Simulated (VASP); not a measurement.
```
AlFe
1.0
    2.91000     0.00000     0.00000
    0.00000     2.91000     0.00000
    0.00000     0.00000     2.91000
Al Fe
1 1
Cartesian
  1.45500   1.45500   1.45500
  0.00000   0.00000   0.00000
```

The base run (VASP): PBE GGA, plane waves, VASP's PBE PAW potentials (set 64). Run with 400 eV cut-off, 11×11×11 Γ-centred mesh, first-order Methfessel-Paxton smearing of 0.10 eV, potentials Al Fe.

The base run took about 4 core-seconds. Costs are core time on shared hosts, one run each; read them as rough ratios.

Pressures at a finite cut-off, here 400 eV, hold a Pulay part, which wasn't tested here.

| setting | cost over the base run | electronic steps | pressure (GPa) |
|---|---|---|---|
| GGA = RP | within a factor of 2 | 12 | -3.71 |
| base run | reference | 12 | -7.29 |
| GGA = 91 | within a factor of 2 | 12 | -7.28 |
| GGA = RE | within a factor of 2 | 12 | -4.64 |
| GGA = PS | within a factor of 2 | 13 | -12.30 |
| GGA = AM | within a factor of 2 | 13 | -12.46 |
| GGA removed, LMIXTAU = .TRUE., METAGGA = R2SCAN | … | … | -12.30 |

Question: Complete the blanks.

Answer: 
- GGA removed, LMIXTAU = .TRUE., METAGGA = R2SCAN, cost over the base run: about 4 times
- GGA removed, LMIXTAU = .TRUE., METAGGA = R2SCAN, electronic steps: 17

Left out are runs that failed, have no time on record or changed the cell.

The compound is FeAl in the CsCl type structure. The cell was not relaxed at this level. All runs are without spin polarisation, so the pressures are those of the non-magnetic state; PBE's ground state for this compound is ferromagnetic.
